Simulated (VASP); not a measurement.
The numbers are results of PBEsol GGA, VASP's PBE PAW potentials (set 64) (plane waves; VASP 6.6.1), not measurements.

A VASP calculation is set up with these files.

KPOINTS:
```
K-points
0
G
 7 7 5
```

File POSCAR:
```
SiC
1
    3.1754755800     0.0000000000     0.0000000000
    0.0000000000     3.1754755800     0.0000000000
    0.0000000000     0.0000000000     4.2553600000
Si C
2 2
Direct
  0.0000000000   0.0000000000   0.0000000000
  0.5000000000   0.5000000000   0.5000000000
  0.5000000000   0.0000000000   0.2500000000
  0.0000000000   0.5000000000   0.7500000000
```

INCAR:
```
! general
SYSTEM              = SiC
PREC                = Accurate
ENCUT               = 620   ! plane-wave cut-off (eV)
LREAL               = .FALSE.   ! projection in real space or not
LASPH               = .TRUE.

! electronic loop
EDIFF               = 1E-6
NELM                = 100   ! most electronic steps
ALGO                = Normal

! smearing
ISMEAR              = 0
SIGMA               = 0.05   ! width (eV)

! functional
GGA                 = PS

! ions
IBRION              = 2
NSW                 = 30
ISIF                = 3   ! ions, shape and volume
EDIFFG              = -0.01

! output
LWAVE               = .FALSE.
LCHARG              = .FALSE.

! other
LATTICE_CONSTRAINTS = .FALSE. .FALSE. .TRUE.
```

POTCAR, in this order: Si C (PBE.64 set). Program: vasp_std.

What VASP printed:

**OSZICAR**
```
       N       E                     dE             d eps       ncg     rms          rms(c)
DAV:   1     0.405305196756E+02    0.40531E+02   -0.81703E+03   720   0.135E+03
DAV:   2    -0.316901858156E+02   -0.72221E+02   -0.66441E+02  1072   0.196E+02
DAV:   3    -0.350853274047E+02   -0.33951E+01   -0.33784E+01   936   0.430E+01
DAV:   4    -0.351269805804E+02   -0.41653E-01   -0.41611E-01   876   0.547E+00
DAV:   5    -0.351277477536E+02   -0.76717E-03   -0.76704E-03   928   0.713E-01    0.118E+01
DAV:   6    -0.318615511349E+02    0.32662E+01   -0.95894E+00   892   0.195E+01    0.535E+00
DAV:   7    -0.317661454635E+02    0.95406E-01   -0.85472E-01   944   0.614E+00    0.231E+00
DAV:   8    -0.317387973412E+02    0.27348E-01   -0.54454E-02   828   0.168E+00    0.486E-01
DAV:   9    -0.317364482217E+02    0.23491E-02   -0.70530E-03   888   0.597E-01    0.126E-01
DAV:  10    -0.317365550895E+02   -0.10687E-03   -0.53015E-04   844   0.173E-01    0.571E-02
DAV:  11    -0.317365540353E+02    0.10542E-05   -0.50018E-05   904   0.588E-02    0.124E-02
DAV:  12    -0.317365545645E+02   -0.52923E-06   -0.24639E-06   812   0.121E-02
   1 F= -.31736555E+02 E0= -.31736555E+02  d E =-.317366E+02
       N       E                     dE             d eps       ncg     rms          rms(c)
DAV:   1    -0.317366324049E+02   -0.78370E-04   -0.18864E-03   868   0.393E-01    0.332E-02
DAV:   2    -0.317366148553E+02    0.17550E-04   -0.55132E-05   868   0.606E-02    0.169E-02
DAV:   3    -0.317366084525E+02    0.64029E-05   -0.13742E-05   900   0.262E-02    0.356E-03
DAV:   4    -0.317366078797E+02    0.57284E-06   -0.14406E-06   512   0.867E-03
   2 F= -.31736608E+02 E0= -.31736608E+02  d E =-.533151E-04
```

### OUTCAR
```
------------------------ aborting loop because EDIFF is reached ----------------------------------------
  FORCE on cell =-STRESS in cart. coord.  units (eV):
  Direction    XX          YY          ZZ          XY          YZ          ZX
  --------------------------------------------------------------------------------------
  Total       -3.1615588     -3.1615588     -0.0010528      0.0000000     -0.0000000      0.0000000
  in kB     -117.9105683   -117.9105683     -0.0392633      0.0000000     -0.0000000      0.0000000
  external PRESSURE =     -78.6201333 kB  Pullay stress =       0.0000000 kB
  volume of cell :       42.96
      direct lattice vectors                 reciprocal lattice vectors
     3.175475580  0.000000000  0.000000000     0.314913459  0.000000000  0.000000000
     0.000000000  3.175475580  0.000000000     0.000000000  0.314913459  0.000000000
     0.000000000  0.000000000  4.260313456     0.000000000  0.000000000  0.234724513
  FREE ENERGIE OF THE ION-ELECTRON SYSTEM (eV)
  ---------------------------------------------------
  free  energy   TOTEN  =       -31.7366078797 eV

  energy  without entropy=      -31.7366078796  energy(sigma->0) =      -31.73660788

 reached required accuracy - stopping structural energy minimisation
```
(Selected blocks of OUTCAR.)

File CONTCAR:
```
SiC
   1.00000000000000
     3.1754755800000001    0.0000000000000000    0.0000000000000000
     0.0000000000000000    3.1754755800000001    0.0000000000000000
     0.0000000000000000    0.0000000000000000    4.2603134557274593
  Si              C
     2     2
Direct
     1.0000000000000000    0.0000000000000000    0.0000000000000000
     0.5000000000000000    0.5000000000000000    0.5000000000000000
     0.5000000000000000    1.0000000000000000    0.2500000000000000
     0.0000000000000000    0.5000000000000000    0.7500000000000000
```

The compound is SiC in the zinc blende structure. This cell is a film held at an in-plane strain of +3 % and +3 %. Symmetry was kept, so distortions that lower it aren't found.
